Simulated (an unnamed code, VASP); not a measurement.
# Cross-check of Os between VASP and the unnamed code, part 2 of 2

Wanted: the spread between two codes on one cell, functional and k mesh. Of the first pair: The structure shown is the end of the unnamed-code relaxation below.

VASP 6.6.1 and the unnamed code.

So far. Step 6 (VASP: single point, PBEsol, pair 2): The run ends at a pressure of 14.75 GPa.

## Step 7: Comparison

What differs besides the data sets and the points named for the pairs above, as far as they apply: the data sets hold 32 valence electrons in the unnamed code (on its PAW soft_1 files) and 16 in VASP. Total energies have different zeros and are not compared.

The two programs side by side:

| quantity | unnamed code | VASP | difference |
| --- | --- | --- | --- |
| pressure (GPa) | 13.62 | 14.75 | -1.13 |

## Step 8: What the set-up changes

Further runs change the set-up of one program: the unnamed code's method, potentials or start, or VASP's data sets, cutoff or form of LDA. The table gives that difference for each run.

| run | pressure (GPa) |
| --- | --- |
| as above | -1.1 |
| VASP with the data sets Os_sv_GW and a cutoff of 500 eV | 2.6 |

## Step 9: VASP: relaxation of cell and atoms, PBEsol

The relaxed volume is the usual yardstick between codes: in a stiff, nearly cubic crystal its relative difference is about their pressure difference at one cell divided by the bulk modulus. Its start cell is another than that of the pair before, and may be another structure of the material.

INCAR reads:

```
SYSTEM = Os
PREC = Accurate
ENCUT = 600
EDIFF = 1E-07
NELM = 120
ISMEAR = -1
SIGMA = 0.05
LREAL = .FALSE.
ALGO = Normal
GGA = PS
NBANDS = 14
LASPH = .TRUE.
LORBIT = 11
LWAVE = .FALSE.
LCHARG = .FALSE.
ISIF = 3
IBRION = 2
NSW = 80
EDIFFG = -0.005
GGA_COMPAT = .FALSE.
NELMIN = 4
KPAR = 2
```

POSCAR reads:

```
Os
1.0
    2.7300000000      0.0000000000      0.0000000000
   -1.3650000000      2.3642493500      0.0000000000
    0.0000000000      0.0000000000      4.3200000000
Os
2
Direct
    0.3333333433      0.6666666767      0.7500000000
    0.6666666767      0.3333333433      0.2500000000
```

KPOINTS reads:

```
Automatic mesh
0
Gamma
18 18 10
0 0 0
```

PAW data sets: Os (PBE family, release 64).

Started as:

```console
mpirun -np 2 vasp_std
```

Numbers of over 12 decimals in the logs are rounded to 6 here.

Log:

```text
[... set-up lines as in an earlier step ...]
 entering main loop
       N       E                     dE             d eps       ncg     rms          rms(c)
DAV:   1     0.115843522556E+03    0.11584E+03   -0.82243E+03  6216   0.124E+03
DAV:   2    -0.197423825160E+02   -0.13559E+03   -0.11952E+03  6354   0.369E+02
DAV:   3    -0.259673904737E+02   -0.62250E+01   -0.59170E+01  8124   0.692E+01
DAV:   4    -0.260355205471E+02   -0.68130E-01   -0.67921E-01  6870   0.751E+00
[...]
DAV:  12    -0.244886839911E+02    0.56893E-06   -0.11954E-07  6688   0.357E-03    0.966E-04
DAV:  13    -0.244886838715E+02    0.11960E-06   -0.77828E-09  3756   0.832E-04    0.286E-04
DAV:  14    -0.244886838510E+02    0.20530E-07   -0.14431E-09  3396   0.428E-04
   1 F= -.24488684E+02 E0= -.24482889E+02  d E =-.244887E+02
[... from here on, the cycles between the ionic steps are left out ...]
   2 F= -.24484878E+02 E0= -.24479075E+02  d E =0.380541E-02
   3 F= -.24488895E+02 E0= -.24483098E+02  d E =-.210812E-03
   4 F= -.24488895E+02 E0= -.24483098E+02  d E =-.210699E-03
   5 F= -.24488893E+02 E0= -.24483060E+02  d E =0.167115E-05
   6 F= -.24488902E+02 E0= -.24483089E+02  d E =-.767041E-05
[...]
reached required accuracy - stopping structural energy minimisation
```

Hardware: 2 MPI ranks of AMD EPYC 9R45 (Zen 5), shared host.

OUTCAR, selected parts (step 9):

```text
  Total       -0.0013315     -0.0013315     -0.0023802      0.0000000      0.0000000      0.0000000
  in kB       -0.0766700     -0.0766700     -0.1370564      0.0000000      0.0000000      0.0000000
  external PRESSURE =      -0.0967988 kB  Pullay stress =       0.0000000 kB

 POSITION                                       TOTAL-FORCE (eV/Angst)
 -----------------------------------------------------------------------------------
      0.00000      1.57555      3.23570        -0.000000      0.000000      0.000000
      1.36447      0.78778      1.07857         0.000000     -0.000000      0.000000
 -----------------------------------------------------------------------------------
    total drift:                               -0.000001     -0.000001      0.000000

  FREE ENERGIE OF THE ION-ELECTRON SYSTEM (eV)
  ---------------------------------------------------
  free  energy   TOTEN  =       -24.4889022206 eV

  energy  without entropy=      -24.4772756810  energy(sigma->0) =      -24.48308895

 reached required accuracy - stopping structural energy minimisation

[... 1 part as in an earlier step ...]

[... 2 further parts left out ...]
[key lines of the parts left out:]
E-fermi :   9.3911
```

The run keeps the 24 symmetry operations of its start, so it cannot find a distortion of lower symmetry.

## Step 10: unnamed code: relaxation of cell and atoms, PBEsol

The same cell, functional, mesh and smearing now go to the unnamed code.

The cell is taken from a series of runs on this material, whose earlier steps may have relaxed, scaled, displaced or heated it; both programs get it as it stands.

input.yaml reads:

```yaml
crystal:
  lattice:
    - [2.73, 0.0, 0.0]
    - [-1.365, 2.36424935, 0.0]
    - [0.0, 0.0, 4.32]
  atoms:
    - { symbol: Os, position: [0.33333333, 0.66666667, 0.75] }
    - { symbol: Os, position: [0.66666667, 0.33333333, 0.25] }
kpoints:
  mp_grid: { grid: [18, 18, 10] }
scf:
  occupations: { method: fermi_dirac, width: 0.05 }
hamiltonian:
  xc: pbesol
  pseudopotentials: { kind: paw, paw: { folder: soft_1 }, xc_functional: pbe }
basis:
  ecutwfc: 600
output:
  forces: true
  stress: true
relax:
  f_tol: 0.005
  max_steps: 70
  cell: { stress_tol: 0.02, p_target: 0 }
```

Started as:

```console
dft run input.yaml --threads 4 --pin off --max-ram 10240MiB --backend cpu --events-out ev --progress --plain --runs-dir out
```

Log:

```text
[...]
Crystal: 2 atoms, lattice volume = 27.883 Å³
Basis set: ecut = 600 eV, 965 PW (Γ), exchange–correlation on 48×48×72 points (8 copies of the dense FFT grid, shifted against one another)
Bands: 20, of which v1, the nominal top of the filled ones, is band 16 counted from 1 (15 counted from 0)
Symmetry: 24 space group operations
[...]
k-points: 222 of 3240
[...]
0.000000       0.000000      -0.000592
  P = ⅓ Tr σ = 0.0003 GPa (0.003 kbar)
--- Relaxed structure (4 steps of the walk, 3 accepted, 1 SCFs on fresh bases) ---
[...]
cell:  # Å, volume = 27.7818 Å³
    - [2.727360315519, 0, 0]
    - [-1.363680, 2.361963, -1.1669746617877472e-19]
    - [0, -2.1323176154991e-19, 4.312653]
  atoms:
    - { symbol: Os, position: [0.333333, 0.666667, 0.75] }
    - { symbol: Os, position: [0.666667, 0.333333, 0.25] }
[key lines of the parts left out:]
SCF converged after 8 iterations
Free energy (F): -22504.663616 eV
Fermi energy:    26.052744 eV
```

Run time: 17 s. Hardware: 4 threads of Arm Neoverse N1, shared host; peak memory 0.46 GiB.

## Step 11: Differences

What differs besides the data sets and the points named for the pairs above, as far as they apply: the data sets hold 32 valence electrons in the unnamed code (on its PAW soft_1 files) and 16 in VASP; the unnamed code adds a Pulay correction to the stress that steers its cell, VASP none. Total energies have different zeros and are not compared.

The two programs side by side:

| quantity | unnamed code | VASP | difference |
| --- | --- | --- | --- |
| volume (Å³) | 27.78 | 27.82 | -0.15 % |
| edge a after relaxation, in the typed setting (Å) | 2.727 | 2.729 | -0.05 % |
| edge c after relaxation, in the typed setting (Å) | 4.313 | 4.314 | -0.04 % |

## Step 12: Outcome

| Item | Value |
| --- | --- |
| difference in pressure (single point, PBEsol, pair 1) | -0.66 GPa |
| difference in pressure (single point, PBEsol, pair 2) | -1.1 GPa |
| difference in volume (relaxation of cell and atoms, PBEsol) | -0.15 % |

In words: The difference in pressure is -1.1 GPa (single point, PBEsol, pair 2), beyond the 1 GPa picked in this series as the mark of a large difference. The data sets hold unlike numbers of valence electrons (32 in the unnamed code and 16 in VASP), so part of the differences may come from the potentials. Single point, PBEsol, pair 2, VASP with the data sets Os_sv_GW and a cutoff of 500 eV: the difference in pressure goes from -1.1 to 2.6 GPa. 5 further pairs of this series are not shown here. Such differences can come from data sets, numerical settings and the points named under the comparisons, not from the functional's error against experiment.

[Lines on the potential files, build, host, timing and source positions are cut from VASP's logs without a mark.]

[Logs are printed without paths, hosts, clocks, repeated set-up lines and the standing remarks that a program may print on its own settings, such as how far it seeks lower states.]

[Hosts, paths, dates, database ids (printed as entryN), source tags and the programs' standing remarks are cut or masked in the printed files.]

[VASP runs that did not converge can be left out without a line of their own.]
